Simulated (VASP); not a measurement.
These are PBE GGA, VASP's PBE PAW potentials (set 64) (plane waves; VASP) values and carry that method's errors.

The input files of a VASP run:

File KPOINTS:
```
Regular mesh
0
G
 14 14 14
0 0 0
```

File POSCAR:
```
TaC
1.0
  0.0000000000   2.1813908735   2.1813908735
  2.1813908735   0.0000000000   2.1813908735
  2.1813908735   2.1813908735   0.0000000000
Ta C
1 1
Cart
  4.3627817470   2.1813908735   2.1813908735
  2.1813908735   2.1813908735   2.1813908735
```

### INCAR
```
SYSTEM = TaC
PREC = Accurate; ENCUT = 620; LREAL = .FALSE.
LASPH = .TRUE.
EDIFF = 1E-6; NELM = 100; ALGO = Normal
LMAXMIX = 6
ISMEAR = 1; SIGMA = 0.1
GGA = PE
IBRION = 2; NSW = 40; ISIF = 3
EDIFFG = -0.02; PSTRESS = 300
LWAVE = .FALSE.; LCHARG = .FALSE.
```

POTCAR, in this order: Ta_pv C (PBE.64 set). Program: vasp_std.

What VASP printed:

**OSZICAR**
```
       N       E                     dE             d eps       ncg     rms          rms(c)
DAV:   1     0.900987560845E+02    0.90099E+02   -0.92762E+03  2288   0.155E+03
DAV:   2    -0.217487910473E+02   -0.11185E+03   -0.10745E+03  2627   0.349E+02
DAV:   3    -0.254558345339E+02   -0.37070E+01   -0.36161E+01  2894   0.555E+01
DAV:   4    -0.255144736504E+02   -0.58639E-01   -0.58257E-01  2668   0.610E+00
DAV:   5    -0.255151756158E+02   -0.70197E-03   -0.70174E-03  2898   0.598E-01    0.285E+01
DAV:   6    -0.221173965964E+02    0.33978E+01   -0.15047E+01  2474   0.322E+01    0.113E+01
DAV:   7    -0.220740924301E+02    0.43304E-01   -0.27940E-01  2519   0.509E+00    0.664E+00
DAV:   8    -0.220506352847E+02    0.23457E-01   -0.49638E-02  2507   0.213E+00    0.366E-01
DAV:   9    -0.220496258389E+02    0.10094E-02   -0.86155E-03  2585   0.624E-01    0.168E-01
DAV:  10    -0.220494455259E+02    0.18031E-03   -0.12620E-03  2526   0.356E-01    0.267E-02
DAV:  11    -0.220494380462E+02    0.74797E-05   -0.37263E-05  2676   0.721E-02    0.168E-02
DAV:  12    -0.220494355283E+02    0.25179E-05   -0.69501E-06  2570   0.281E-02    0.595E-03
DAV:  13    -0.220494353264E+02    0.20192E-06   -0.16228E-07  1222   0.543E-03
   1 F= -.18162197E+02 E0= -.18162092E+02  d E =-.181622E+02
```

### OUTCAR
```
------------------------ aborting loop because EDIFF is reached ----------------------------------------
  FORCE on cell =-STRESS in cart. coord.  units (eV):
  Direction    XX          YY          ZZ          XY          YZ          ZX
  --------------------------------------------------------------------------------------
  Total        3.8855032      3.8855032      3.8855032     -0.0000000     -0.0000000      0.0000000
  in kB      299.8661089    299.8661089    299.8661089     -0.0000000     -0.0000000      0.0000000
  external PRESSURE =      -0.1338911 kB  Pullay stress =     300.0000000 kB
  volume of cell :       20.76
      direct lattice vectors                 reciprocal lattice vectors
     0.000000000  2.181390873  2.181390873    -0.229211558  0.229211558  0.229211558
     2.181390873  0.000000000  2.181390873     0.229211558 -0.229211558  0.229211558
     2.181390873  2.181390873  0.000000000     0.229211558  0.229211558 -0.229211558
  FREE ENERGIE OF THE ION-ELECTRON SYSTEM (eV)
  ---------------------------------------------------
  free  energy   TOTEN  =       -22.0494353264 eV

  energy  without entropy=      -22.0491197386  energy(sigma->0) =      -22.04933013
  enthalpy is  TOTEN    =       -18.1621972204 eV   P V=        3.8872381060

 reached required accuracy - stopping structural energy minimisation
```
(Selected blocks of OUTCAR.)

The compound is TaC in the rock salt structure. It was relaxed first under an external pressure of 30 GPa. The electron count is odd and the run is not spin-polarised, which forces a metal.
